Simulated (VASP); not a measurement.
```
VAs
1.0
    3.23369    -2.36313     0.00000
    3.23369     2.36313     0.00000
   -1.17371     0.00000     6.98386
V As
2 2
Direct
  0.00000   0.50000   0.00000
  0.50000   0.00000   0.50000
  0.58160   0.41840   0.25000
  0.41840   0.58160   0.75000
```
Starting moments (μB, in the order of the record's atoms V V As As): 2.0 2.0 0.0 0.0.

The base run (VASP): PBE GGA, plane waves, VASP's PBE PAW potentials (set 64). Numerical set-up: 400 eV cut-off, 5×5×3 Γ-centred mesh, Gaussian smearing of 0.050 eV, potentials V_sv As.

One setting is varied; ΔE counts from the base run. The base run took about 70 core-seconds. Times come from single runs on busy shared machines, so they are rough: good to a factor of about 2.

The base run's pressure lies -0.43 GPa from that at 800 eV (Pulay error).

| setting | cost over the base run | electronic steps | bands | ΔE (meV/atom) | pressure (GPa) |
|---|---|---|---|---|---|
| ISPIN = 1, the spin start removed | about 1/3 | 16 | 22 | 358.7 | -15.55 |
| NUPDOWN = 4 | within a factor of 2 | 17 | 24 | 3.9 | -12.05 |
| base run | reference | 18 | 24 | 0.0 | -11.94 |
| MAGMOM = 4.0 4.0 0.0 0.0 | within a factor of 2 | 18 | 26 | 0.0 | -11.95 |
| MAGMOM = 0.4 0.4 0.0 0.0 | within a factor of 2 | 18 | 22 | 0.0 | -11.93 |
| NUPDOWN = 1 | within a factor of 2 | 27 | 24 | 252.9 | -13.68 |
| MAGMOM = 2.0 -2.0 0.0 0.0 | within a factor of 2 | 22 | 22 | 48.1 | -11.70 |
| NUPDOWN = 2 | within a factor of 2 | 24 | 24 | 195.9 | -13.58 |
| MAGMOM = 0 0 0 0 | about 3 times | 54 | 22 | 358.7 | -15.52 |
| NUPDOWN = 0 | ? | ? | 24 | 358.7 | -15.55 |

Question: Some entries are withheld; supply them.

Answer: 
- NUPDOWN = 0, cost over the base run: about 4 times
- NUPDOWN = 0, electronic steps: 61

Left out are runs that failed, have no time on record or changed the cell.

The structure was generated: VAs was put into the tenorite type (C2/c), which need not be its known phase. The cell was not relaxed at this level.
